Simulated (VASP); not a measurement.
# LaFeAsO with optB86b-vdW + U: from relaxation to properties, part 3 of 11

Aim: relax LaFeAsO with optB86b-vdW + U, compute its properties on that cell and hold them against experiment. The start is a cell from a database of measured crystal structures.

VASP 6.6.1; optB86b-vdW, DFT+U (Fe d 5 eV), spin-polarised from a ferromagnetic start; plane waves and PAW (La, Fe, As, O).

Still holding for the runs below: The magnetic state follows from one typed start and may not be the lowest. The k-mesh is coarse for a metal.

So far, moment of the cell, from the last line of the log (μB): step 2 (relaxing cell and atoms (optB86b-vdW + U)) 7.51.

**3. Second relaxation**

The basis stayed that of the start cell while the cell moved. A rerun from the cell reached resets it; the error of the finite cutoff stays.

INCAR reads:

```
SYSTEM = LaFeAsO
PREC = Accurate
ENCUT = 520
EDIFF = 1E-06
NELM = 150
ISMEAR = 0
SIGMA = 0.05
LREAL = .FALSE.
ALGO = Normal
GGA = MK
AGGAC = 0
LUSE_VDW = .TRUE.
PARAM1 = 0.1234
PARAM2 = 1
LASPH = .TRUE.
NBANDS = 46
ISPIN = 2
MAGMOM = 0 0 3 3 0 0 0 0
LDAU = .TRUE.
LDAUTYPE = 2
LDAUL = -1 2 -1 -1
LDAUU = 0 5 0 0
LDAUJ = 0 0 0 0
LDAUPRINT = 1
LMAXMIX = 6
AMIX = 0.2
BMIX = 1E-04
AMIX_MAG = 0.8
BMIX_MAG = 1E-04
LORBIT = 11
LWAVE = .FALSE.
LCHARG = .FALSE.
KPAR = 4
IBRION = 2
NSW = 60
ISIF = 3
EDIFFG = -0.01
```

POSCAR reads:

```
LaFeAsO
1.0
    4.0753991205      0.0000000000      0.0000000000
    0.0000000000      4.0753991205      0.0000000000
    0.0000000000      0.0000000000      9.2143177389
La Fe As O
2 2 2 2
Direct
    0.5000000000      0.0000000000      0.1320704052
    0.0000000000      0.5000000000      0.8679295948
    0.0000000000      0.0000000000      0.5000000000
    0.5000000000      0.5000000000      0.5000000000
    0.5000000000      0.0000000000      0.6750326243
    0.0000000000      0.5000000000      0.3249673757
    0.0000000000      0.0000000000      0.0000000000
    0.5000000000      0.5000000000      0.0000000000
```

KPOINTS reads:

```
Automatic mesh
0
Gamma
6 6 3
0 0 0
```

Potentials, in the order of the species: La, Fe, As and O (PBE family, release 64).

On the command line:

```console
$ mpirun -np 4 vasp_std
```

The log of the run:

```text
[banner, memory and clock lines left out]
running    4 mpi-ranks, on    1 nodes
 distrk:  each k-point on    1 cores,    4 groups
 distr:  one band on    1 cores,    1 groups

 POSCAR found type information on POSCAR LaFeAsO
 POSCAR found :  4 types and       8 ions
 [... a notice as in an earlier step ...]

 [... a notice as in an earlier step ...]

 LDA part: xc-table for (Slater+PW92), standard interpolation
 POSCAR, INCAR and KPOINTS ok, starting setup
 FFT: planning ... GRIDC
 FFT: planning ... GRID_SOFT
 FFT: planning ... GRID
 WAVECAR not read
 entering main loop
       N       E                     dE             d eps       ncg     rms          rms(c)
DAV:   1     0.648912503822E+03    0.64891E+03   -0.22171E+04  3728   0.179E+03
DAV:   2     0.132077372821E+03   -0.51684E+03   -0.46794E+03  4180   0.349E+02
DAV:   3    -0.230651495464E+02   -0.15514E+03   -0.14503E+03  4938   0.188E+02
DAV:   4    -0.463272986480E+02   -0.23262E+02   -0.22279E+02  6594   0.736E+01
DAV:   5    -0.483107698508E+02   -0.19835E+01   -0.19498E+01  6286   0.232E+01    0.291E+01
DAV:   6    -0.520960530741E+02   -0.37853E+01   -0.22718E+02  6404   0.911E+01    0.519E+01
DAV:   7    -0.377137683416E+02    0.14382E+02   -0.93625E+01  6118   0.813E+01    0.141E+01
DAV:   8    -0.391302190598E+02   -0.14165E+01   -0.17769E+01  6368   0.210E+01    0.114E+01
DAV:   9    -0.381499789913E+02    0.98024E+00   -0.12917E+01  6536   0.315E+01    0.716E+00
DAV:  10    -0.385626280525E+02   -0.41265E+00   -0.36659E+00  6396   0.967E+00    0.794E+00
DAV:  11    -0.384261490863E+02    0.13648E+00   -0.17190E+00  6354   0.842E+00    0.474E+00
DAV:  12    -0.386558333270E+02   -0.22968E+00   -0.91710E-01  6544   0.516E+00    0.310E+00
DAV:  13    -0.388812797143E+02   -0.22545E+00   -0.40490E-01  6088   0.387E+00    0.227E+00
DAV:  14    -0.390077899533E+02   -0.12651E+00   -0.37727E-01  5568   0.427E+00    0.161E+00
DAV:  15    -0.390381847122E+02   -0.30395E-01   -0.21016E-01  6136   0.385E+00    0.116E+00
DAV:  16    -0.390997909823E+02   -0.61606E-01   -0.13698E-01  5792   0.236E+00    0.582E-01
DAV:  17    -0.390994064563E+02    0.38453E-03   -0.50858E-02  6344   0.134E+00    0.259E-01
DAV:  18    -0.390991215884E+02    0.28487E-03   -0.83150E-03  6354   0.521E-01    0.175E-01
DAV:  19    -0.390991782506E+02   -0.56662E-04   -0.32064E-03  6592   0.405E-01    0.103E-01
DAV:  20    -0.390991134208E+02    0.64830E-04   -0.11218E-03  5988   0.290E-01    0.966E-02
DAV:  21    -0.390992186793E+02   -0.10526E-03   -0.44634E-04  6136   0.137E-01    0.452E-02
DAV:  22    -0.390992237481E+02   -0.50688E-05   -0.15851E-04  5960   0.881E-02    0.216E-02
DAV:  23    -0.390992266405E+02   -0.28924E-05   -0.86392E-05  6256   0.573E-02    0.122E-02
DAV:  24    -0.390992251025E+02    0.15379E-05   -0.17380E-05  5744   0.250E-02    0.950E-03
DAV:  25    -0.390992241063E+02    0.99624E-06   -0.47698E-06  5008   0.129E-02
   1 F= -.39099224E+02 E0= -.39097529E+02  d E =-.390992E+02  mag=     7.5087
 curvature:   0.00 expect dE= 0.000E+00 dE for cont linesearch  0.000E+00
 trial: gam= 0.00000 g(F)=  0.739E-05 g(S)=  0.732E-04 ort = 0.000E+00 (trialstep = 0.100E+01)
 search vector abs. value=  0.806E-04
 bond charge predicted
       N       E                     dE             d eps       ncg     rms          rms(c)
DAV:   1    -0.390995952913E+02   -0.37019E-03   -0.10292E-02  6306   0.885E-01    0.134E-01
DAV:   2    -0.390994006252E+02    0.19467E-03   -0.75392E-04  5744   0.259E-01    0.794E-02
DAV:   3    -0.390993139546E+02    0.86671E-04   -0.21593E-04  6476   0.997E-02    0.426E-02
DAV:   4    -0.390992788734E+02    0.35081E-04   -0.11024E-04  6576   0.673E-02    0.214E-02
DAV:   5    -0.390992716721E+02    0.72013E-05   -0.43023E-05  6992   0.412E-02    0.118E-02
DAV:   6    -0.390992702527E+02    0.14194E-05   -0.10013E-05  5992   0.194E-02    0.792E-03
DAV:   7    -0.390992702347E+02    0.17998E-07   -0.57397E-06  5304   0.149E-02
   2 F= -.39099270E+02 E0= -.39097572E+02  d E =-.461284E-04  mag=     7.5099
[...]
3 F= -.39099269E+02 E0= -.39097571E+02  d E =-.446812E-04  mag=     7.5101
[...]
4 F= -.39099266E+02 E0= -.39097568E+02  d E =-.414265E-04  mag=     7.5100
[...]
5 F= -.39099268E+02 E0= -.39097569E+02  d E =-.436484E-04  mag=     7.5104
[...]
6 F= -.39099268E+02 E0= -.39097569E+02  d E =-.441262E-04  mag=     7.5103
 curvature:  -0.00 expect dE=-0.607E-07 dE for cont linesearch -0.145E-07
 ZBRENT: accuracy reached
 trial: gam= 0.02466 g(F)=  0.102E-04 g(S)=  0.129E-04 ort = 0.210E-04 (trialstep = 0.973E+00)
 search vector abs. value=  0.241E-04
 bond charge predicted
       N       E                     dE             d eps       ncg     rms          rms(c)
DAV:   1    -0.390992814330E+02   -0.13137E-04   -0.19040E-03  5716   0.378E-01    0.263E-02
DAV:   2    -0.390992924641E+02   -0.11031E-04   -0.13136E-04  5460   0.571E-02    0.192E-02
DAV:   3    -0.390992891261E+02    0.33380E-05   -0.91377E-06  6442   0.277E-02    0.132E-02
DAV:   4    -0.390992870143E+02    0.21118E-05   -0.99634E-06  6416   0.213E-02    0.711E-03
DAV:   5    -0.390992863081E+02    0.70615E-06   -0.11143E-06  3578   0.102E-02
   7 F= -.39099286E+02 E0= -.39097601E+02  d E =-.180756E-04  mag=     7.5086
 trial-energy change:   -0.000018  1 .order   -0.000017   -0.000023   -0.000012
 step:   1.9557(harm=  1.9557)  dis= 0.00098  next Energy=   -39.099291 (dE=-0.230E-04)
 reached required accuracy - stopping structural energy minimisation
```

It took 7.2 min on 4 MPI ranks of AMD EPYC 9R45, shared host; peak memory 3.1 GiB; 29 min of CPU time.

OUTCAR, selected parts (step 3):

```text
  LATTYP: Found a simple tetragonal cell.
 ALAT       =     4.0753991205
 C/A-ratio  =     2.2609608204

 Found     20 irreducible k-points:

   ENCUT  =  520.0 eV  38.22 Ry    6.18 a.u.   7.58  7.58 17.13*2*pi/ulx,y,z

   NELECT =      60.0000    total number of electrons

atom =   3  type =  2  l = 2

 onsite density matrix

spin component  1

  0.9537  0.0000 -0.0000 -0.0000 -0.0000
  0.0000  0.9585  0.0000 -0.0000 -0.0000
 -0.0000  0.0000  0.9622 -0.0000 -0.0000
 -0.0000 -0.0000 -0.0000  0.9585 -0.0000
 -0.0000 -0.0000 -0.0000 -0.0000  0.9579

spin component  2

  0.9042  0.0000  0.0000 -0.0000  0.0000
  0.0000  0.1293 -0.0000  0.0000 -0.0000
  0.0000 -0.0000  0.0605 -0.0000  0.0000
 -0.0000  0.0000 -0.0000  0.1293 -0.0000
  0.0000 -0.0000  0.0000 -0.0000  0.0588

 occupancies and eigenvectors

  o =  0.0588  v =  0.0000  0.0000  0.0000  0.0000  0.0000  0.0000  0.0000  0.0000  0.0000 -1.0000      0.0000  0.0000  0.0000  0.0000  0.0000  0.0000  0.0000  0.0000  0.0000  0.0000
  o =  0.0605  v =  0.0000  0.0000  0.0000  0.0000  0.0000  0.0000  0.0000 -1.0000 -0.0000 -0.0000      0.0000  0.0000  0.0000  0.0000  0.0000  0.0000  0.0000  0.0000  0.0000  0.0000
  o =  0.1293  v =  0.0000  0.0000  0.0000  0.0000  0.0000  0.0000 -0.0120  0.0000  0.9999  0.0000      0.0000  0.0000  0.0000  0.0000  0.0000  0.0000  0.0000  0.0000  0.0000  0.0000
  o =  0.1293  v =  0.0000  0.0000  0.0000  0.0000  0.0000  0.0000  0.9999 -0.0000  0.0120 -0.0000      0.0000  0.0000  0.0000  0.0000  0.0000  0.0000  0.0000  0.0000  0.0000  0.0000
  o =  0.9042  v =  0.0000  0.0000  0.0000  0.0000  0.0000  1.0000  0.0000  0.0000  0.0000  0.0000      0.0000  0.0000  0.0000  0.0000  0.0000  0.0000  0.0000  0.0000  0.0000  0.0000
  o =  0.9537  v =  1.0000  0.0000  0.0000  0.0000  0.0000  0.0000  0.0000  0.0000  0.0000  0.0000      0.0000  0.0000  0.0000  0.0000  0.0000  0.0000  0.0000  0.0000  0.0000  0.0000
  o =  0.9579  v =  0.0000 -0.0000  0.0000  0.0000  1.0000  0.0000  0.0000  0.0000  0.0000  0.0000      0.0000  0.0000  0.0000  0.0000  0.0000  0.0000  0.0000  0.0000  0.0000  0.0000
  o =  0.9585  v =  0.0000  0.9614 -0.0000  0.2750  0.0000  0.0000  0.0000  0.0000  0.0000  0.0000      0.0000  0.0000  0.0000  0.0000  0.0000  0.0000  0.0000  0.0000  0.0000  0.0000
  o =  0.9585  v =  0.0000  0.2750 -0.0000 -0.9614  0.0000  0.0000  0.0000  0.0000  0.0000  0.0000      0.0000  0.0000  0.0000  0.0000  0.0000  0.0000  0.0000  0.0000  0.0000  0.0000
  o =  0.9622  v =  0.0000  0.0000  1.0000 -0.0000 -0.0000  0.0000  0.0000  0.0000  0.0000  0.0000      0.0000  0.0000  0.0000  0.0000  0.0000  0.0000  0.0000  0.0000  0.0000  0.0000

atom =   4  type =  2  l = 2

 onsite density matrix

spin component  1

  0.9537  0.0000  0.0000 -0.0000 -0.0000
  0.0000  0.9585  0.0000 -0.0000 -0.0000
  0.0000  0.0000  0.9622 -0.0000 -0.0000
 -0.0000 -0.0000 -0.0000  0.9585  0.0000
 -0.0000 -0.0000 -0.0000  0.0000  0.9579

spin component  2

  0.9042  0.0000  0.0000 -0.0000  0.0000
  0.0000  0.1293 -0.0000 -0.0000 -0.0000
  0.0000 -0.0000  0.0605 -0.0000 -0.0000
 -0.0000 -0.0000 -0.0000  0.1293  0.0000
  0.0000 -0.0000 -0.0000  0.0000  0.0588

 occupancies and eigenvectors

  o =  0.0588  v =  0.0000  0.0000  0.0000  0.0000  0.0000  0.0000 -0.0000 -0.0000  0.0000 -1.0000      0.0000  0.0000  0.0000  0.0000  0.0000  0.0000  0.0000  0.0000  0.0000  0.0000
  o =  0.0605  v =  0.0000  0.0000  0.0000  0.0000  0.0000  0.0000 -0.0000  1.0000  0.0000 -0.0000      0.0000  0.0000  0.0000  0.0000  0.0000  0.0000  0.0000  0.0000  0.0000  0.0000
  o =  0.1293  v =  0.0000  0.0000  0.0000  0.0000  0.0000  0.0000  0.9999  0.0000 -0.0166 -0.0000      0.0000  0.0000  0.0000  0.0000  0.0000  0.0000  0.0000  0.0000  0.0000  0.0000
  o =  0.1293  v =  0.0000  0.0000  0.0000  0.0000  0.0000  0.0000  0.0166 -0.0000  0.9999  0.0000      0.0000  0.0000  0.0000  0.0000  0.0000  0.0000  0.0000  0.0000  0.0000  0.0000
  o =  0.9042  v =  0.0000  0.0000  0.0000  0.0000  0.0000  1.0000  0.0000  0.0000  0.0000  0.0000      0.0000  0.0000  0.0000  0.0000  0.0000  0.0000  0.0000  0.0000  0.0000  0.0000
  o =  0.9537  v =  1.0000  0.0000  0.0000  0.0000  0.0000  0.0000  0.0000  0.0000  0.0000  0.0000      0.0000  0.0000  0.0000  0.0000  0.0000  0.0000  0.0000  0.0000  0.0000  0.0000
  o =  0.9579  v =  0.0000  0.0000 -0.0000 -0.0000  1.0000  0.0000  0.0000  0.0000  0.0000  0.0000      0.0000  0.0000  0.0000  0.0000  0.0000  0.0000  0.0000  0.0000  0.0000  0.0000
  o =  0.9585  v =  0.0000 -0.7834  0.0000  0.6215  0.0000  0.0000  0.0000  0.0000  0.0000  0.0000      0.0000  0.0000  0.0000  0.0000  0.0000  0.0000  0.0000  0.0000  0.0000  0.0000
  o =  0.9585  v =  0.0000 -0.6215 -0.0000 -0.7834  0.0000  0.0000  0.0000  0.0000  0.0000  0.0000      0.0000  0.0000  0.0000  0.0000  0.0000  0.0000  0.0000  0.0000  0.0000  0.0000
  o =  0.9622  v =  0.0000 -0.0000  1.0000 -0.0000  0.0000  0.0000  0.0000  0.0000  0.0000  0.0000      0.0000  0.0000  0.0000  0.0000  0.0000  0.0000  0.0000  0.0000  0.0000  0.0000

 E-fermi :   6.2153

 spin component 1
 k-point     1 :       0.0000    0.0000    0.0000
  band No.  band energies     occupation
    ...
     28       3.3398      1.00000
     29       3.3398      1.00000
     30       4.7853      1.00000
     31       4.7853      1.00000
     32       5.9957      1.00000
     33       6.6070      0.00000
     34       6.6070      0.00000
     35       7.8706      0.00000
     36       8.1640      0.00000
     37       8.4554      0.00000
    ...

 k-point     2 :       0.1667    0.0000    0.0000
  band No.  band energies     occupation
    ...
     29       3.6084      1.00000
     30       3.7150      1.00000
     31       5.0039      1.00000
     32       5.5522      1.00000
     33       5.8481      1.00000
     34       6.5466      0.00000
     35       8.1404      0.00000
     36       8.5946      0.00000
     37       8.8716      0.00000
     38       9.0891      0.00000
    ...

 k-point     3 :       0.3333    0.0000    0.0000
  band No.  band energies     occupation
    ...
     29       2.8447      1.00000
     30       3.4010      1.00000
     31       4.9611      1.00000
     32       5.3708      1.00000
     33       5.4568      1.00000
     34       6.3237      0.00109
     35       8.4050      0.00000
     36       8.6505      0.00000
     37       8.8555      0.00000
     38       8.9682      0.00000
    ...

 k-point     4 :       0.5000    0.0000    0.0000
  band No.  band energies     occupation
    ...
     30       3.1656      1.00000
     31       5.0261      1.00000
     32       5.0261      1.00000
     33       5.9303      1.00000
     34       5.9303      1.00000
     35       8.5379      0.00000
     36       8.5379      0.00000
     37       8.7490      0.00000
     38       8.7490      0.00000
     39       9.2333      0.00000
    ...

Total vdW correction in eV:     10.0588367

  Total       -0.0165809     -0.0165809      0.0206303      0.0000000      0.0000000     -0.0000000
  in kB       -0.1734508     -0.1734508      0.2158113      0.0000000      0.0000000     -0.0000000
  external PRESSURE =      -0.0436968 kB  Pullay stress =       0.0000000 kB

  energy-cutoff  :      520.00
  volume of cell :      153.16
      direct lattice vectors                 reciprocal lattice vectors
     4.075441747  0.000000000  0.000000000     0.245372174  0.000000000  0.000000000
     0.000000000  4.075441747  0.000000000     0.000000000  0.245372174  0.000000000
    -0.000000000  0.000000000  9.221315634    -0.000000000  0.000000000  0.108444396

 POSITION                                       TOTAL-FORCE (eV/Angst)
 -----------------------------------------------------------------------------------
      2.03772      0.00000      1.21710         0.000000     -0.000000     -0.002986
     -0.00000      2.03772      8.00422        -0.000000     -0.000000      0.002986
     -0.00000      0.00000      4.61066        -0.000000      0.000000      0.000000
      2.03772      2.03772      4.61066        -0.000000     -0.000000      0.000000
      2.03772      0.00000      6.22491        -0.000000     -0.000000      0.000115
     -0.00000      2.03772      2.99640         0.000000      0.000000     -0.000115
      0.00000      0.00000      0.00000        -0.000000     -0.000000      0.000000
      2.03772      2.03772      0.00000        -0.000000      0.000000      0.000000
 -----------------------------------------------------------------------------------
    total drift:                                0.000000      0.000000      0.000000

  FREE ENERGIE OF THE ION-ELECTRON SYSTEM (eV)
  ---------------------------------------------------
  free  energy   TOTEN  =       -39.0992863081 eV

  energy  without entropy=      -39.0959162738  energy(sigma->0) =      -39.09760129

Total vdW correction in eV:     10.0589273

 total charge
# of ion       s       p       d       f       tot
--------------------------------------------------
    1        2.008   5.676   0.652   0.238   8.574
    2        2.008   5.676   0.652   0.238   8.574
    3        0.372   0.381   6.054   0.000   6.806
    4        0.372   0.381   6.054   0.000   6.806
    5        1.212   1.598   0.021   0.000   2.832
    6        1.212   1.598   0.021   0.000   2.832
    7        1.565   3.462   0.000   0.000   5.027
    8        1.565   3.462   0.000   0.000   5.027
--------------------------------------------------
tot         10.313  22.234  13.455   0.476  46.478

 magnetization (x)
# of ion       s       p       d       f       tot
--------------------------------------------------
    1        0.001  -0.001   0.005   0.009   0.015
    2        0.001  -0.001   0.005   0.009   0.015
    3        0.035   0.045   3.504   0.000   3.584
    4        0.035   0.045   3.504   0.000   3.584
    5        0.006   0.004   0.003   0.000   0.013
    6        0.006   0.004   0.003   0.000   0.013
    7        0.001   0.007   0.000   0.000   0.007
    8        0.001   0.007   0.000   0.000   0.007
--------------------------------------------------
tot          0.083   0.112   7.024   0.019   7.238

[... 6 parts as in an earlier step ...]

[... 10 further parts left out ...]
```

Little changed from the start: no atom moved by 0.005 Å and no cell edge by 0.1 %.

This step gave:

```yaml
free_energy_toten: -39.10 eV
energy_at_zero_smearing: -39.10 eV
fermi_energy: 6.215 eV
pressure: -0.004370 GPa
scf_cycles_over_all_ionic_steps: 49
```

It ends with a largest force of 0.003 eV/Å and a pressure of 0.00 GPa. The volume moved by only 0.08 %, so the volume is settled.

(Continued in part 4 of 11.)

[Lines on the potential files, build, host, timing and source positions are cut from VASP's logs without a mark.]

[Logs are printed without paths, hosts, clocks, repeated set-up lines and the standing remarks that a program may print on its own settings, such as how far it seeks lower states.]

[Hosts, paths, dates, database ids (printed as entryN), source tags and the programs' standing remarks are cut or masked in the printed files.]

[A measured line is paired with the nearest computed mode of its activity, which favours agreement.]

[In band tables of VASP the shares of atoms and orbitals are scaled to a sum of 1 inside the atoms' spheres.]
